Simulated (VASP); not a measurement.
Input:

```
Mg2Si
1.0
    0.00000     3.10388     3.10388
    3.10388     0.00000     3.10388
    3.10388     3.10388     0.00000
Mg Si
2 1
Direct
  0.25000   0.25000   0.25000
  0.75000   0.75000   0.75000
  0.00000   0.00000   0.00000
```

These are optB86b-vdW, VASP's PBE PAW potentials (set 64) (plane waves; VASP 6.6.1) values and carry that method's errors. Run with 520 eV cut-off, 6×6×6 Γ-centred mesh, Gaussian smearing of 0.050 eV, potentials Mg Si.

**Question.** Give the stress tensor in GPa (positive for a compressed cell).

**Answer.** 
```
3.90  0.00  0.00
0.00  3.90  0.00
0.00  0.00  3.90
```
The pressure is its mean diagonal, 3.90 GPa.

The compound is Mg2Si in the antifluorite structure. This cell is one point of a volume scan, at 0.94 of the reference volume.
